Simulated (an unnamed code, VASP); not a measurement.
# PtSe2 in two plane-wave programs, part 2 of 2

One calculation is typed for both programs; each brings its own data sets. How far apart do they land? Of the first pair: The structure shown is the start of the unnamed-code relaxation below; VASP solves that cell, so the two are compared at the walk's first step.

VASP 6.6.1 and the unnamed code.

So far: Starting point; the unnamed code: relaxation, r2SCAN with D3(BJ); VASP: single point, r2SCAN with D3(BJ), start cell, pair 1.

## 3. VASP: single point, r2SCAN with D3(BJ), start cell, pair 1 (continued)

Level of this step: r2SCAN with D3(BJ); plane waves and PAW (Se, Pt) (VASP).

Numbers of over 12 decimals in the logs are rounded to 6 here.

Parts of OUTCAR (step 3):

```text
ion  position               nearest neighbor table
   1  0.333  0.667  0.000-   3 2.47   3 2.47   3 2.47
   2  0.667  0.333  0.512-   3 2.47   3 2.47   3 2.47
   3  0.000  0.000  0.256-   1 2.47   2 2.47   2 2.47   1 2.47   2 2.47   1 2.47

  LATTYP: Found a hexagonal cell.
 ALAT       =     3.6300000000
 C/A-ratio  =     1.3994490358

 Subroutine GETGRP returns: Found 12 space group operations
 (whereof  6 operations were pure point group operations)

The static configuration has the point symmetry C_3v.
 The point group associated with its full space group is D_3d.

 Found     50 irreducible k-points:

   k-points           NKPTS =     50   k-points in BZ     NKDIM =     50   number of bands    NBANDS=     17

   dimension x,y,z NGX =    28 NGY =   28 NGZ =   36
   dimension x,y,z NGXF=    56 NGYF=   56 NGZF=   72

   ENCUT  =  440.0 eV  32.34 Ry    5.69 a.u.   6.21  6.21  8.69*2*pi/ulx,y,z

   NELECT =      22.0000    total number of electrons

 k-points in reciprocal lattice and weights: Automatic mesh
   0.00000000  0.00000000  0.00000000       0.003
   0.12500000  0.00000000  0.00000000       0.016
   0.25000000  0.00000000  0.00000000       0.016
   0.37500000  0.00000000  0.00000000       0.016
   0.50000000  0.00000000  0.00000000       0.008
   0.12500000  0.12500000  0.00000000       0.016
   0.25000000  0.12500000  0.00000000       0.031
   0.37500000  0.12500000  0.00000000       0.031
   0.25000000  0.25000000  0.00000000       0.016
[...]
0.25000000  0.25000000  0.50000000       0.016
   0.37500000  0.25000000  0.50000000       0.016

 average (electrostatic) potential at core
       1 -56.6638       2 -56.6638       3 -73.7896

 E-fermi :   7.1768

 k-point     1 :       0.0000    0.0000    0.0000
  band No.  band energies     occupation
    ...
      6       2.5005      2.00000
      7       2.5005      2.00000
      8       3.9429      2.00000
      9       5.8882      2.00000
     10       5.8882      2.00000
     11       7.3883      0.00000
     12       8.5602      0.00000
     13       8.5602      0.00000
     14      11.0724      0.00000
     15      12.1937      0.00000
    ...

 k-point     2 :       0.1250    0.0000    0.0000
  band No.  band energies     occupation
    ...
      7       2.3784      2.00000
      8       3.6504      2.00000
      9       5.2597      2.00000
     10       5.7014      2.00000
     11       6.7558      2.00000
     12       8.4989      0.00000
     13       8.6225      0.00000
     14      12.1618      0.00000
     15      13.0985      0.00000
     16      14.4881      0.00000
    ...

 k-point     3 :       0.2500    0.0000    0.0000
  band No.  band energies     occupation
    ...
      7       2.2302      2.00000
      8       3.1024      2.00000
      9       4.5726      2.00000
     10       5.0603      2.00000
     11       5.5046      2.00000
     12       8.5605      0.00000
     13       8.9531      0.00000
     14      12.3184      0.00000
     15      14.1746      0.00000
     16      15.3863      0.00000
    ...

 Edisp (eV)   -0.70529

  Total       4.04840     4.04840     2.29377     0.00000    -0.00000     0.00000
  in kB     111.88875   111.88873    63.39466     0.00000    -0.00000     0.00000
  external pressure =       95.72 kB  Pullay stress =        0.00 kB

  energy-cutoff  :      440.00
  volume of cell :       57.97
      direct lattice vectors                 reciprocal lattice vectors
     3.630000000  0.000000000  0.000000000     0.275482094  0.159049672  0.000000000
    -1.815000000  3.143672000  0.000000000     0.000000000  0.318099344  0.000000000
     0.000000000  0.000000000  5.080000000     0.000000000  0.000000000  0.196850394

 POSITION                                       TOTAL-FORCE (eV/Angst)
 -----------------------------------------------------------------------------------
     -0.00000      2.09578      0.00000        -0.000000      0.000000     -0.518288
      1.81500      1.04789      2.60000         0.000000     -0.000000      0.518288
      0.00000      0.00000      1.30000         0.000000     -0.000000      0.000000
 -----------------------------------------------------------------------------------
    total drift:                               -0.000000      0.000000      0.000011

  FREE ENERGIE OF THE ION-ELECTRON SYSTEM (eV)
  ---------------------------------------------------
  free  energy   TOTEN  =       -81.9948337953 eV

  energy  without entropy=      -81.9947758141  energy(sigma->0) =      -81.99480480

 total charge
# of ion       s       p       d       tot
------------------------------------------
    1        1.483   2.321   0.077   3.881
    2        1.483   2.321   0.077   3.881
    3        0.704   0.775   8.045   9.523
--------------------------------------------------
tot          3.671   5.416   8.198  17.285

[... 3 further parts left out ...]
```

The run ends at a pressure of 9.57 GPa, with forces up to 0.52 eV/Å.

## 4. Side by side

Known differences besides the potentials themselves: VASP keeps PBE cores, the unnamed code makes them for the functional; fixed occupations in the unnamed code, narrow Gaussian smearing in VASP; the data sets hold 50 valence electrons in the unnamed code (on its default PAW (the set named soft_2) files) and 22 in VASP; the cutoff is 500 eV in the unnamed code and 440 eV in VASP. Total energies have different zeros and are not compared.

Forces (eV/Å; atoms numbered as in POSCAR):

| atom | unnamed code x, y, z | VASP x, y, z |
| --- | --- | --- |
| Se1 | 0.000, 0.000, -0.485 | 0.000, 0.000, -0.518 |
| Se2 | 0.000, 0.000, 0.485 | 0.000, 0.000, 0.518 |
| Pt3 | 0.000, 0.000, 0.000 | 0.000, 0.000, 0.000 |

The forces differ by 16 meV/Å r.m.s., which is 6.4 % of the r.m.s. force of 0.244 eV/Å (both taken over all components).

## 5. Further runs

Further runs change the set-up of one program: the unnamed code's method, potentials or start, or VASP's data sets, cutoff or form of LDA. The table gives that difference for each run.

```csv
run,r.m.s. force difference (meV/Å)
as above,16
VASP with the data sets Se_sv_GW and Pt and a cutoff of 620 eV,20
```

## 6. The unnamed code: relaxation, r2SCAN with D3(BJ)

This run makes the geometry at which the two programs are then compared. The cell compared in this pair holds 63.76 Å³, against 57.97 Å³ for the pair before.

The structure compared here is the end of the unnamed-code relaxation.

This is the run of step 2 again, met here at its other cell.

## 7. VASP: single point, r2SCAN with D3(BJ), cell relaxed in part, pair 2

The same cell, functional and mesh now go to VASP, with its own data sets.

Contents of INCAR:

```
SYSTEM = PtSe2
PREC = Accurate
ENCUT = 550
EDIFF = 1E-06
NELM = 120
ISMEAR = 0
SIGMA = 0.01
LREAL = .FALSE.
ALGO = Normal
METAGGA = R2SCAN
IVDW = 12
VDW_S6 = 1
VDW_S8 = 0.78981345
VDW_A1 = 0.49484001
VDW_A2 = 5.73083694
LASPH = .TRUE.
NBANDS = 17
LORBIT = 11
LWAVE = .FALSE.
LCHARG = .FALSE.
ISIF = 2
GGA_COMPAT = .FALSE.
EFERMI = MIDGAP
LMIXTAU = .TRUE.
KPAR = 2
```

Contents of POSCAR:

```
PtSe2
1.0
    3.6300000000      0.0000000000      0.0000000000
   -1.8150000000      3.1436722157      0.0000000000
    0.0000000000      0.0000000000      5.5873444472
Se Pt
2 1
Direct
    0.3333333333      0.6666666667      0.0140858488
    0.6666666667      0.3333333333      0.4977251748
    0.0000000000      0.0000000000      0.2559055118
```

Contents of KPOINTS:

```
Automatic mesh
0
Gamma
8 8 6
0 0 0
```

Potentials, in the order of the species: Se and Pt (PBE family, release 64).

Started as:

```console
> mpirun -np 2 vasp_std
```

The log of the run:

```text
[banner, memory and clock lines left out]
running    2 mpi-ranks, on    1 nodes
[...]
[... a notice as in an earlier step ...]

 LDA part: xc-table for (None), standard interpolation
 POSCAR, INCAR and KPOINTS ok, starting setup
[...]
entering main loop
       N       E                     dE             d eps       ncg     rms          rms(c)
DAV:   1     0.448900853263E+02    0.44890E+02   -0.10837E+04  1700   0.123E+03
DAV:   2    -0.824348467604E+02   -0.12732E+03   -0.12395E+03  2137   0.224E+02
DAV:   3    -0.874467949048E+02   -0.50119E+01   -0.49866E+01  2156   0.465E+01
DAV:   4    -0.874807770673E+02   -0.33982E-01   -0.33972E-01  2055   0.409E+00
[...]
DAV:  14    -0.814270428644E+02   -0.39340E-04   -0.90659E-05  1929   0.678E-02    0.141E-02
DAV:  15    -0.814270906948E+02   -0.47830E-04   -0.20918E-05  1752   0.494E-02    0.438E-03
DAV:  16    -0.814270915423E+02   -0.84750E-06   -0.10867E-06  1511   0.103E-02
   1 F= -.82064894E+02 E0= -.82064894E+02  d E =-.316115-123
```

OUTCAR, selected parts (step 7):

```text
 Edisp (eV)   -0.63780

  Total       1.83188     1.83188     0.04392     0.00000    -0.00000     0.00000
  in kB      46.03171    46.03171     1.10371     0.00000    -0.00000     0.00000
  external pressure =       31.06 kB  Pullay stress =        0.00 kB

 POSITION                                       TOTAL-FORCE (eV/Angst)
 -----------------------------------------------------------------------------------
     -0.00000      2.09578      0.07870         0.000000     -0.000000     -0.018411
      1.81500      1.04789      2.78096        -0.000000      0.000000      0.018411
      0.00000      0.00000      1.42983         0.000000      0.000000     -0.000000
 -----------------------------------------------------------------------------------
    total drift:                                0.000000     -0.000000     -0.000000

  FREE ENERGIE OF THE ION-ELECTRON SYSTEM (eV)
  ---------------------------------------------------
  free  energy   TOTEN  =       -82.0648939250 eV

  energy  without entropy=      -82.0648939250  energy(sigma->0) =      -82.06489393

[... 1 part as in an earlier step ...]

[... 2 further parts left out ...]
[key lines of the parts left out:]
E-fermi :   5.6974
```

The run ends at a pressure of 3.11 GPa, with forces up to 0.018 eV/Å.

## 8. Comparison

What differs besides the data sets and the points named for the pairs above, as far as they apply: the data sets hold 50 valence electrons in the unnamed code (on its default PAW (the set named soft_2) files) and 22 in VASP; the cutoff is 500 eV in the unnamed code and 550 eV in VASP; the unnamed code's pressure holds a Pulay correction, VASP's none. Total energies have different zeros and are not compared.

Both answers:

```
              quantity  unnamed  VASP  difference
        pressure (GPa)    2.99   3.11       -0.11
gap on the k mesh (eV)   0.344  0.332      +0.013
```

The largest component of a force difference here is 16 meV/Å. A gap on the mesh is an upper bound, since the band edges may lie between its points; neither run holds spin-orbit coupling, which can move the band edges of a compound of Pt.

## 9. Summary of results

```yaml
r_m_s_force_difference_single_point_r2scan_with_d3_bj_start_cell_pair_1: 6.4 % of the r.m.s. force
difference_in_gap_on_the_k_mesh_single_point_r2scan_with_d3_bj_cell_relaxed_in_part_pair_2: 0.013 eV
r_m_s_force_difference_single_point_r2scan_with_d3_bj_cell_relaxed_in_part_pair_2: 7.6 meV/Å
```

The r.m.s. force difference is 6.4 % of the r.m.s. force (single point, r2SCAN with D3(BJ), start cell, pair 1), beyond the 3 % picked in this series as the mark of a large difference. The data sets hold unlike numbers of valence electrons (50 in the unnamed code and 22 in VASP), so part of the differences may come from the potentials. For single point, r2SCAN with D3(BJ), start cell, pair 1, no further run moves any of the tabulated differences by more than a quarter of its size. How closely two codes agree says nothing of how well the functional describes the real material.

[Lines on the potential files, build, host, timing and source positions are cut from VASP's logs without a mark.]

[Logs are printed without paths, hosts, clocks, repeated set-up lines and the standing remarks that a program may print on its own settings, such as how far it seeks lower states.]

[Hosts, paths, dates, database ids (printed as entryN), source tags and the programs' standing remarks are cut or masked in the printed files.]

[VASP runs that did not converge can be left out without a line of their own.]
